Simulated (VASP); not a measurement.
Calculation: LDA (Ceperley-Alder, Perdew-Zunger), VASP's LDA PAW potentials (set 64) (plane waves; VASP).

VASP input:

File POSCAR:
```
Mn(GaS2)2
1
   -2.7263550000     2.7263550000     5.1436300000
    2.7263550000    -2.7263550000     5.1436300000
    2.7263550000     2.7263550000    -5.1436300000
Mn Ga S
1 2 4
Direct
  0.2500000000   0.7500000000   0.5000000000
  0.7500000000   0.2500000000   0.5000000000
  0.5000000000   0.5000000000   0.0000000000
  0.3792300000   0.8791800000   0.0205100000
  0.1208200000   0.1413300000   0.5000500000
  0.8586700000   0.3587200000   0.9794900000
  0.6412800000   0.6207700000   0.4999500000
```

**KPOINTS**
```
kpoints
0
G
3 3 3
0 0 0
```

### INCAR
```
SYSTEM = Mn(GaS2)2
PREC = Accurate
ENCUT = 300
EDIFF = 1E-6
NELM = 100
ALGO = Normal
LREAL = .FALSE.
LASPH = .TRUE.
ISMEAR = -1
SIGMA = 0.01
LMAXMIX = 4
LWAVE = .FALSE.
LCHARG = .FALSE.
ISIF = 2
ISPIN = 2
LORBIT = 11
```

POTCAR, in this order: Mn_pv Ga_d S (LDA.64 set). Program: vasp_std. The INCAR's line for the spin-polarised start is left out here.

Output of the run:

OUTCAR:
```
 ion  position               nearest neighbor table
   1  0.250  0.750  0.500-   6 2.42   5 2.42   7 2.42   4 2.42
   2  0.750  0.250  0.500-   6 2.29   5 2.29   4 2.29   7 2.29
   3  0.500  0.500  0.000-   4 2.28   7 2.28   5 2.28   6 2.28
   4  0.379  0.879  0.021-   3 2.28   2 2.29   1 2.42
   5  0.121  0.141  0.500-   3 2.28   2 2.29   1 2.42
   6  0.859  0.359  0.979-   3 2.28   2 2.29   1 2.42
   7  0.641  0.621  0.500-   3 2.28   2 2.29   1 2.42
  LATTYP: Found a body centered tetragonal cell.
 ALAT       =     5.4527100000
 C/A-ratio  =     1.8866325185
 Subroutine PRICEL returns:
 Original cell was already a primitive cell.
 Subroutine GETGRP returns: Found  4 space group operations
The static configuration has the point symmetry S_4 .
The dynamic configuration has the point symmetry S_4 .
The overall configuration has the point symmetry S_4 .
 Subroutine INISYM returns: Found  4 space group operations
 Subroutine IBZKPT returns following result:
 Found      6 irreducible k-points:

 Following reciprocal coordinates:
            Coordinates               Weight
  0.000000  0.000000  0.000000      1.000000
  0.333333  0.000000  0.000000      8.000000
  0.333333  0.333333  0.000000      8.000000
 -0.333333  0.333333  0.000000      4.000000
 -0.333333  0.333333  0.333333      4.000000
 -0.333333 -0.333333  0.333333      2.000000
   k-points           NKPTS =      6   k-points in BZ     NKDIM =      6   number of bands    NBANDS=     39
   number of dos      NEDOS =    301   number of ions     NIONS =      7
   total plane-waves  NPLWV =  46656
   dimension x,y,z NGX =    36 NGY =   36 NGZ =   36
   dimension x,y,z NGXF=    72 NGYF=   72 NGZF=   72
   ions per type =               1   2   4
   PREC   = accura    normal or accurate (medium, high low for compatibility)
   ISTART =      0    job   : 0-new  1-cont  2-samecut
   ICHARG =      2    charge: 1-file 2-atom 10-const
   ISPIN  =      2    spin polarized calculation?
   LNONCOLLINEAR =      F non collinear calculations
...
```

File OSZICAR:
```
       N       E                     dE             d eps       ncg     rms          rms(c)
DAV:   1     0.492465005810E+03    0.49247E+03   -0.22660E+04  1067   0.146E+03
DAV:   2     0.302484562759E+02   -0.46222E+03   -0.43667E+03  1017   0.450E+02
DAV:   3    -0.385380215966E+02   -0.68786E+02   -0.67712E+02  1103   0.144E+02
DAV:   4    -0.421313563015E+02   -0.35933E+01   -0.35752E+01  1256   0.364E+01
DAV:   5    -0.422344512229E+02   -0.10309E+00   -0.10304E+00  1158   0.570E+00    0.158E+01
DAV:   6    -0.407366374775E+02    0.14978E+01   -0.22983E+01  1105   0.421E+01    0.180E+01
DAV:   7    -0.397961813126E+02    0.94046E+00   -0.94378E+00  1100   0.285E+01    0.941E+00
DAV:   8    -0.398347245183E+02   -0.38543E-01   -0.83669E-01  1123   0.469E+00    0.468E+00
DAV:   9    -0.397750106063E+02    0.59714E-01   -0.21371E-01  1167   0.416E+00    0.129E+00
DAV:  10    -0.397851989286E+02   -0.10188E-01   -0.52257E-02  1109   0.181E+00    0.488E-01
DAV:  11    -0.397848840681E+02    0.31486E-03   -0.50193E-03  1181   0.501E-01    0.202E-01
DAV:  12    -0.397849251681E+02   -0.41100E-04   -0.87652E-04  1227   0.221E-01    0.115E-01
DAV:  13    -0.397849279555E+02   -0.27874E-05   -0.12814E-04  1267   0.111E-01    0.725E-02
DAV:  14    -0.397849359860E+02   -0.80304E-05   -0.19097E-05  1148   0.398E-02    0.237E-02
DAV:  15    -0.397849372687E+02   -0.12827E-05   -0.61528E-06  1083   0.301E-02    0.723E-03
DAV:  16    -0.397849374511E+02   -0.18241E-06   -0.11176E-06   685   0.137E-02
   1 F= -.39784937E+02 E0= -.39784937E+02  d E =0.000000E+00  mag=     5.0000
```

OUTCAR:
```
------------------------ aborting loop because EDIFF is reached ----------------------------------------
  FORCE on cell =-STRESS in cart. coord.  units (eV):
  Direction    XX          YY          ZZ          XY          YZ          ZX
  --------------------------------------------------------------------------------------
  Total       -3.7646648     -3.7646648     -3.6723917     -0.0000000     -0.0000000      0.0000000
  in kB      -39.4404965    -39.4404965    -38.4737975     -0.0000004     -0.0000000      0.0000000
  external PRESSURE =     -39.1182635 kB  Pullay stress =       0.0000000 kB
  volume of cell :      152.93
      direct lattice vectors                 reciprocal lattice vectors
    -2.726355000  2.726355000  5.143630000     0.000000000  0.183395046  0.097207614
     2.726355000 -2.726355000  5.143630000     0.183395046  0.000000000  0.097207614
     2.726355000  2.726355000 -5.143630000     0.183395046  0.183395046  0.000000000
 POSITION                                       TOTAL-FORCE (eV/Angst)
 -----------------------------------------------------------------------------------
      2.72635      0.00000      2.57181         0.000000     -0.000000     -0.000000
      0.00000      2.72635      2.57181         0.000000     -0.000000     -0.000000
      0.00000      0.00000      5.14363         0.000000      0.000000     -0.000000
      1.41896     -1.30712      6.36730        -0.215863     -0.191893      0.187223
      1.41923      1.30740     -1.22367        -0.191893      0.215863     -0.187223
      1.30740      4.03348      1.22367         0.215863      0.191893      0.187223
      1.30712      1.41896      3.91996         0.191893     -0.215863     -0.187223
 -----------------------------------------------------------------------------------
    total drift:                               -0.000028     -0.000029     -0.000032
  FREE ENERGIE OF THE ION-ELECTRON SYSTEM (eV)
  ---------------------------------------------------
  free  energy   TOTEN  =       -39.7849374511 eV

  energy  without entropy=      -39.7849374511  energy(sigma->0) =      -39.78493745

 total charge

# of ion       s       p       d       tot
------------------------------------------
    1        0.269   6.215   4.938  11.421
    2        0.837   0.791  10.060  11.688
    3        0.837   0.800  10.064  11.700
    4        1.334   2.387   0.000   3.721
    5        1.334   2.387   0.000   3.721
    6        1.334   2.387   0.000   3.721
    7        1.334   2.387   0.000   3.721
--------------------------------------------------
tot          7.278  17.355  25.062  49.694

 magnetization (x)

# of ion       s       p       d       tot
------------------------------------------
    1        0.026   0.051   4.066   4.144
    2        0.014   0.020   0.007   0.041
    3        0.013   0.017   0.007   0.037
    4        0.004   0.041   0.000   0.045
    5        0.004   0.041   0.000   0.045
    6        0.004   0.041   0.000   0.045
    7        0.004   0.041   0.000   0.045
--------------------------------------------------
tot          0.071   0.252   4.081   4.404
```
(Selected blocks of OUTCAR.)

At this cut-off the stress carries a Pulay error, which pulls relaxed volumes low. The run has a spin-polarised start. Other spin orders were not tried in this run.

The structure comes from a computed database's Ga2MnS4 entry (I-4); how it stands against other phases isn't given here. The cell was not relaxed at this level. The k-mesh is coarse (spacing up to 0.54 per Å, 2π included), so the numbers may not be converged in it.
